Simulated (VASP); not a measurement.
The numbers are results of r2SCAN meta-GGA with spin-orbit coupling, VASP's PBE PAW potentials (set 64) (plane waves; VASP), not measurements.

VASP ran on this input.

**POSCAR**
```
Zr
1
   -1.7894610397     1.7894610397     1.7894610397
    1.7894610397    -1.7894610397     1.7894610397
    1.7894610397     1.7894610397    -1.7894610397
Zr
1
Direct
  0.0000000000   0.0000000000   0.0000000000
```

### KPOINTS_OPT
```
k-points along high-symmetry lines
8
Line-mode
Reciprocal
  0.000000   0.000000   0.000000 ! GAMMA
  0.500000  -0.500000   0.500000 ! H

  0.500000  -0.500000   0.500000 ! H
  0.000000   0.000000   0.500000 ! N

  0.000000   0.000000   0.500000 ! N
  0.000000   0.000000   0.000000 ! GAMMA

  0.000000   0.000000   0.000000 ! GAMMA
  0.250000   0.250000   0.250000 ! P

  0.250000   0.250000   0.250000 ! P
  0.500000  -0.500000   0.500000 ! H

  0.250000   0.250000   0.250000 ! P
  0.000000   0.000000   0.500000 ! N
```

**INCAR**
```
ALGO=Normal
EDIFF=1E-6
ENCUT=400
GGA_COMPAT=F
ISMEAR=0
LASPH=T
LCHARG=F
LMAXMIX=4
LMIXTAU=T
LREAL=F
LSORBIT=T
LWAVE=F
MAGMOM=0 0 0
METAGGA=R2SCAN
NELM=100
PREC=Accurate
SIGMA=0.05
SYSTEM=Zr
```

### KPOINTS
```
Automatic mesh
0
Gamma
13 13 13
0 0 0
```

POTCAR, in this order: Zr_sv (PBE.64 set). Program: vasp_ncl.

The resulting files:

### OSZICAR
```
       N       E                     dE             d eps       ncg     rms          rms(c)
DAV:   1     0.742412327802E+02    0.74241E+02   -0.59579E+03  3368   0.102E+03
DAV:   2    -0.222973165713E+02   -0.96539E+02   -0.94479E+02  4000   0.325E+02
DAV:   3    -0.292684022706E+02   -0.69711E+01   -0.68486E+01  6140   0.591E+01
DAV:   4    -0.293940717819E+02   -0.12567E+00   -0.12485E+00  3956   0.819E+00
DAV:   5    -0.293971494246E+02   -0.30776E-02   -0.30659E-02  4680   0.912E-01    0.131E+01
DAV:   6    -0.217674295244E+02    0.76297E+01   -0.43901E+00  4360   0.196E+01    0.260E+00
DAV:   7    -0.228572264716E+02   -0.10898E+01   -0.32268E-01  3608   0.694E+00    0.145E+00
DAV:   8    -0.221775916467E+02    0.67963E+00   -0.78302E-01  4668   0.816E+00    0.129E+00
DAV:   9    -0.226752415791E+02   -0.49765E+00   -0.66834E-01  3496   0.605E+00    0.603E-01
DAV:  10    -0.226792054413E+02   -0.39639E-02   -0.13711E-02  4380   0.125E+00    0.438E-01
DAV:  11    -0.226513783280E+02    0.27827E-01   -0.67920E-03  5180   0.929E-01    0.527E-01
DAV:  12    -0.226988140296E+02   -0.47436E-01   -0.84879E-03  4128   0.119E+00    0.197E-01
DAV:  13    -0.226985566032E+02    0.25743E-03   -0.58344E-03  3680   0.957E-01    0.149E-01
DAV:  14    -0.226986365131E+02   -0.79910E-04   -0.11497E-03  4720   0.162E-01    0.151E-01
DAV:  15    -0.226987926759E+02   -0.15616E-03   -0.31836E-05  3508   0.675E-02    0.142E-01
DAV:  16    -0.226987013456E+02    0.91330E-04   -0.54912E-04  3588   0.278E-01    0.757E-02
DAV:  17    -0.226987548835E+02   -0.53538E-04   -0.38790E-04  5228   0.197E-01    0.124E-01
DAV:  18    -0.226987395480E+02    0.15336E-04   -0.18892E-05  4064   0.388E-02    0.119E-01
DAV:  19    -0.226987249738E+02    0.14574E-04   -0.18880E-05  4272   0.583E-02    0.792E-02
DAV:  20    -0.226987093933E+02    0.15580E-04   -0.17617E-05  5000   0.399E-02    0.469E-02
DAV:  21    -0.226987117369E+02   -0.23436E-05   -0.32095E-06  3924   0.232E-02    0.283E-02
DAV:  22    -0.226987085578E+02    0.31791E-05   -0.38351E-06  3932   0.215E-02    0.869E-03
DAV:  23    -0.226987101420E+02   -0.15842E-05   -0.40783E-07  1784   0.832E-03    0.197E-03
DAV:  24    -0.226987100898E+02    0.52218E-07   -0.19475E-07  1760   0.594E-03
   1 F= -.22698710E+02 E0= -.22697273E+02  d E =-.287391E-02  mag=     0.0000    -0.0000     0.0000
       N       E                     dE             ncg
```

OUTCAR:
```
------------------------ aborting loop because EDIFF is reached ----------------------------------------
  FORCE on cell =-STRESS in cart. coord.  units (eV):
  Direction    XX          YY          ZZ          XY          YZ          ZX
  --------------------------------------------------------------------------------------
  Total        0.0038136      0.0038136      0.0038136     -0.0000000      0.0000000      0.0000000
  in kB        0.2665780      0.2665780      0.2665780     -0.0000000      0.0000000      0.0000000
  external PRESSURE =       0.2665780 kB  Pullay stress =       0.0000000 kB
  volume of cell :       22.92
      direct lattice vectors                 reciprocal lattice vectors
    -1.789461040  1.789461040  1.789461040     0.000000000  0.279413739  0.279413739
     1.789461040 -1.789461040  1.789461040     0.279413739  0.000000000  0.279413739
     1.789461040  1.789461040 -1.789461040     0.279413739  0.279413739  0.000000000
 POSITION                                       TOTAL-FORCE (eV/Angst)
 -----------------------------------------------------------------------------------
      0.00000      0.00000      0.00000         0.000000      0.000000     -0.000000
 -----------------------------------------------------------------------------------
    total drift:                                0.000000     -0.000000      0.000000
  FREE ENERGIE OF THE ION-ELECTRON SYSTEM (eV)
  ---------------------------------------------------
  free  energy   TOTEN  =       -22.6987100898 eV

  energy  without entropy=      -22.6958361752  energy(sigma->0) =      -22.69727313

 Ion:    1  E_soc:     -0.1370204
```
(Selected blocks of OUTCAR.)

The structure comes from a computed database's Zr entry (Im-3m); how it stands against other phases isn't given here. It was relaxed first.
